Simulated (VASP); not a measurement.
# Ga2SbAs (Cm) in VASP: single point with LDA

Aim: the single point of Ga2SbAs with LDA.

All numbers are computed with VASP 6.6.1; they aren't measurements. Logs are shortened: lines on timing, memory, paths and dates and some standing lists are left out, and cuts for length are marked.

## Step 1: The structure

The structure is monoclinic, space group Cm (No. 8). Conventional cell: a = 13.638 Å, b = 4.128 Å, c = 7.137 Å, α = 90.00°, β = 100.10°, γ = 90.00°. Ga (site symmetry m) is surrounded by 2 As at 2.47 Å and 2 Sb at 2.60 to 2.61 Å. Ga (site symmetry m) has 1 As at 2.42 Å and 3 Sb at 2.59 to 2.60 Å as nearest neighbours. Ga (site symmetry m) has 2 As at 2.44 Å and 2 Sb at 2.59 Å as nearest neighbours. Ga (site symmetry m) has 3 As at 2.44 to 2.47 Å and 1 Sb at 2.62 Å as nearest neighbours. Sb (site symmetry m) is surrounded by 4 Ga at 2.59 to 2.62 Å. Sb (site symmetry m) has 4 Ga at 2.59 to 2.61 Å as nearest neighbours. As (site symmetry m) has 4 Ga at 2.42 to 2.47 Å as nearest neighbours. Around As (site symmetry m) lie 4 Ga at 2.44 to 2.47 Å.

The cell comes from a database or a generator and needn't be the stable form of this composition.

## Step 2: Single point, LDA

File INCAR:

```
PREC = Accurate
ENCUT = 520
EDIFF = 1E-6
ISMEAR = 0
SIGMA = 0.1
LREAL = False
LASPH = True
NELM = 100
ALGO = Fast
ISIF = 2
LWAVE = False
LCHARG = True
LELF = True
LVHAR = True
NBANDS = 46
```

File KPOINTS:

```
Automatic mesh
0
Gamma
  6 6 4
```

File POSCAR:

```
Ga2SbAs
1.0
   -2.9192709378      2.9192709378      0.0000000000
   -2.9035589630     -5.8228299008      2.9026254778
    2.9154017853      2.9154017853      5.8250674476
Ga Sb As
4 2 2
Direct
   -0.0081964654     -0.0163929308     -0.0168519837
    0.7446727662      0.4893455323      0.2646108936
    0.5079667326      0.0159334651      0.5154194708
    0.2551019238      0.5102038476      0.7372922846
    0.1853693492      0.3707386983      0.0568074852
    0.9385277001      0.8770554002      0.3171038354
    0.6897727722      0.3795455443      0.5698074697
    0.4367852215      0.8735704430      0.8058105443
```

Potentials or basis: VASP PAW LDA potentials, release 64 (Ga_d, Sb, As).

On the command line:

```sh
> cat potpaw_LDA.64/Ga_d/POTCAR potpaw_LDA.64/Sb/POTCAR potpaw_LDA.64/As/POTCAR > POTCAR
> mpirun -np 1 vasp_std > vasp.out
```

OUTCAR:

```text
PREC = Accurate
   ENCUT = 520
   EDIFF = 1E-6
   ISMEAR = 0
   LREAL = False
   LASPH = True
   NELM = 100
   ISIF = 2

 ion  position               nearest neighbor table
   1  0.992  0.984  0.983-   8 2.47   8 2.47   5 2.60   6 2.61
   2  0.745  0.489  0.265-   7 2.42   5 2.59   5 2.59   6 2.60
   3  0.508  0.016  0.515-   8 2.44   7 2.44   6 2.59   6 2.59
   4  0.255  0.510  0.737-   8 2.44   7 2.47   7 2.47   5 2.62
   5  0.185  0.371  0.057-   2 2.59   2 2.59   1 2.60   4 2.62
   6  0.939  0.877  0.317-   3 2.59   3 2.59   2 2.60   1 2.61
   7  0.690  0.380  0.570-   2 2.42   3 2.44   4 2.47   4 2.47
   8  0.437  0.874  0.806-   3 2.44   4 2.44   1 2.47   1 2.47

  LATTYP: Found a base centered monoclinic cell.
 ALAT       =    13.6382060353
 B/A-ratio  =     0.3027137544
 C/A-ratio  =     0.5232773280
 COS(beta)  =    -0.1753405238

  Lattice vectors:

 A1 = (  -5.8228299008,  -2.9035589630,   2.9026254778)
 A2 = (  -2.9035589630,  -5.8228299008,   2.9026254778)
 A3 = (   2.9154017853,   2.9154017853,   5.8250674476)

Analysis of symmetry for initial positions (statically):
=====================================================================
 Subroutine PRICEL returns:
 Original cell was already a primitive cell.

 Routine SETGRP: Setting up the symmetry group for a
 base centered monoclinic supercell.

 Subroutine GETGRP returns: Found  2 space group operations
 (whereof  2 operations were pure point group operations)
 out of a pool of  4 trial point group operations.

The static configuration has the point symmetry C_1h.

Analysis of symmetry for dynamics (positions and initial velocities):
=====================================================================
 Subroutine PRICEL returns:
 Original cell was already a primitive cell.

 Routine SETGRP: Setting up the symmetry group for a
 base centered monoclinic supercell.

 Subroutine GETGRP returns: Found  2 space group operations
 (whereof  2 operations were pure point group operations)
 out of a pool of  4 trial point group operations.

The dynamic configuration has the point symmetry C_1h.

 Subroutine INISYM returns: Found  2 space group operations
 (whereof  2 operations are pure point group operations),
 and found     1 'primitive' translations

[... 111 lines left out ...]
   NFREE  =      0    steps in history (QN), initial steepest desc. (CG)
   ISIF   =      2    stress and relaxation
   ISYM   =      2    0-nonsym 1-usesym 2-fastsym
   POTIM  = 0.5000    time-step for ionic-motion
   TEBEG  =    0.0;   TEEND  =   0.0 temperature during run
   PSTRESS=    0.0 pullay stress
   NELECT =      72.0000    total number of electrons
   NUPDOWN=      -1.0000    fix difference up-down
   EMIN   =  10.00;   EMAX   =-10.00  energy-range for DOS
   EFERMI =   0.00;   METHOD = LEGACY
   ISMEAR =     0;   SIGMA  =   0.10  broadening in eV -4-tet -1-fermi 0-gaus
   EFERMI_NEDOS =   21; number of points for ismear=-14 and -15
   IALGO  =     68    algorithm
   IMIX   =      4    mixing-type and parameters
     AMIX     =   0.40;   BMIX     =  1.00
     AMIX_MAG =   1.60;   BMIX_MAG =  1.00
  volume/ion in A,a.u.               =      24.72       166.85
  Fermi-wavevector in a.u.,A,eV,Ry     =   1.168900  2.208901 18.590008  1.366327
  Thomas-Fermi vector in A             =   2.305380
   LORBIT       =      0    0 simple, 1 ext, 2 COOP (PROOUT), +10 PAW based schemes
   GGA     = CA    functional components
   LHFCALC =     F    Hartree Fock is set to
   AEXX    =    0.0000 exact exchange contribution
   IVDW    =     0    specifies the selected vdW correction
   LEPSILON=     F    determine dielectric tensor
   LRPA    =     F    only Hartree local field effects (RPA)
 non-spin polarized calculation
 RMM-DIIS sequential band-by-band and
 Gauss-broadening in eV      SIGMA  =   0.10
  energy-cutoff  :      520.00
  volume of cell :      197.80
 maximum number of plane-waves:      5361
   NGX = 15   NGY = 27   NGZ = 27

 number of electron      72.0000019 magnetization

 Free energy of the ion-electron system (eV)
  ---------------------------------------------------
  ext. energy  EPLUGINS =         0.00000000
  ---------------------------------------------------
  free energy    TOTEN  =       -36.43985000 eV

  energy without entropy =      -36.43905731  energy(sigma->0) =      -36.43945365

 E-fermi :   4.7873     XC(G=0):  -9.7884

 val. band max:        4.7468689646   @ k =   0.0000   0.0000   0.0000
 cond. band min:       4.8201183812   @ k =   0.0000   0.0000   0.0000
 fundamental gap:      0.0732494166
 Fermi energy:         4.7872718679

 k-point     1 :       0.0000    0.0000    0.0000
  band No.  band energies     occupation
      1     -10.5973      2.00000
      2     -10.5745      2.00000
      3     -10.5248      2.00000
      4     -10.5201      2.00000
      5     -10.5148      2.00000
      6     -10.4931      2.00000
[... 1165 lines left out ...]
     45       9.2706      0.00000
     46       9.7734      0.00000

 [... further k-points ...]

------------------------ aborting loop because EDIFF is reached ----------------------------------------

  FORCE on cell =-STRESS in cart. coord.  units (eV):
  Direction    XX          YY          ZZ          XY          YZ          ZX
  --------------------------------------------------------------------------------------
  -------------------------------------------------------------------------------------
  Total        0.2803216      0.2803216      0.2690064      0.0578457      0.0071495      0.0071495
  in kB        2.2706076      2.2706076      2.1789549      0.4685505      0.0579108      0.0579114
  external PRESSURE =       2.2400567 kB  Pullay stress =       0.0000000 kB

 VOLUME and BASIS-vectors are now :
 -----------------------------------------------------------------------------
  energy-cutoff  :      520.00
  volume of cell :      197.80
      direct lattice vectors                 reciprocal lattice vectors
    -2.919270938  2.919270938  0.000000000    -0.214260981  0.128290301  0.043027669
    -2.903558963 -5.822829901  2.902625478    -0.085970680 -0.085970680  0.086055338
     2.915401785  2.915401785  5.825067448     0.042839107  0.042839107  0.128790540

 POSITION                                       TOTAL-FORCE (eV/Angst)
 -----------------------------------------------------------------------------------
     -2.88503      0.03424      8.58195         0.003484      0.003484     -0.014728
     -2.82330      0.09597      2.96176        -0.001227     -0.001227     -0.005987
     -0.02650      2.89277      3.04860        -0.013163     -0.013163     -0.000276
     -0.07662     -0.07662      5.77571         0.002806      0.002806     -0.005023
     -1.45199     -1.45199      1.40702        -0.014647     -0.014647      0.012227
     -4.36191     -1.44264      4.39291         0.002074      0.002074     -0.019779
     -1.45445      1.46482      4.42085        -0.005586     -0.005586      0.025994
     -1.46230     -1.46230      7.22955         0.026258      0.026258      0.007571
 -----------------------------------------------------------------------------------
    total drift:                                0.000732      0.000730     -0.001404

  FREE ENERGIE OF THE ION-ELECTRON SYSTEM (eV)
  ---------------------------------------------------
  free  energy   TOTEN  =       -36.4398499954 eV

  energy  without entropy=      -36.4390573118  energy(sigma->0) =      -36.43945365
```

stdout:

```text
POSCAR found type information on POSCAR GaSbAs
 POSCAR found :  3 types and       8 ions
 scaLAPACK will be used
 LDA part: xc-table for (Slater(with rela. corr.)+CA(PZ))
 , standard interpolation
 POSCAR, INCAR and KPOINTS ok, starting setup
 FFT: planning ... GRIDC
 FFT: planning ... GRID_SOFT
 FFT: planning ... GRID
 WAVECAR not read
 entering main loop
```

Run time: 6.6 min. Hardware: 1 thread of Intel Xeon Platinum 8259CL at 2.50GHz (Skylake/Cascade Lake), shared host; peak memory 0.48 GiB.

Results:

```
Free energy            : -36.4398 eV
Pressure               : 0.2 GPa
Largest force          : 0.038 eV/Å
Band gap on the k mesh : 0.07 eV, direct
```

Forces on the atoms (eV/Å):
```
Ga   0.003  0.003 -0.015
Ga  -0.001 -0.001 -0.006
Ga  -0.013 -0.013  0.000
Ga   0.003  0.003 -0.005
Sb  -0.015 -0.015  0.012
Sb   0.002  0.002 -0.020
As  -0.006 -0.006  0.026
As   0.026  0.026  0.008
```

Levels at points of the mesh, in eV from the valence-band top:
| k point | band 34 | band 35 | band 36 | band 37 | band 38 | band 39 |
| --- | --- | --- | --- | --- | --- | --- |
| (0.00, 0.00, 0.00) | -0.15 | -0.14 | 0.00 | 0.07 | 0.39 | 1.71 |
| (0.50, 0.00, 0.00) | -2.73 | -2.10 | -1.68 | 2.37 | 2.44 | 2.59 |
| (0.00, 0.50, 0.00) | -0.81 | -0.74 | -0.50 | 0.25 | 0.62 | 1.02 |
| (0.00, 0.00, 0.50) | -1.27 | -1.21 | -0.92 | 1.40 | 1.70 | 2.23 |
| (0.50, 0.00, 0.50) | -2.16 | -1.29 | -1.25 | 0.50 | 1.00 | 1.07 |
| (0.00, 0.50, 0.50) | -2.02 | -1.12 | -0.45 | 1.26 | 1.34 | 1.82 |

Caveat: spin-orbit coupling is left out, which moves the levels of the heavy elements.
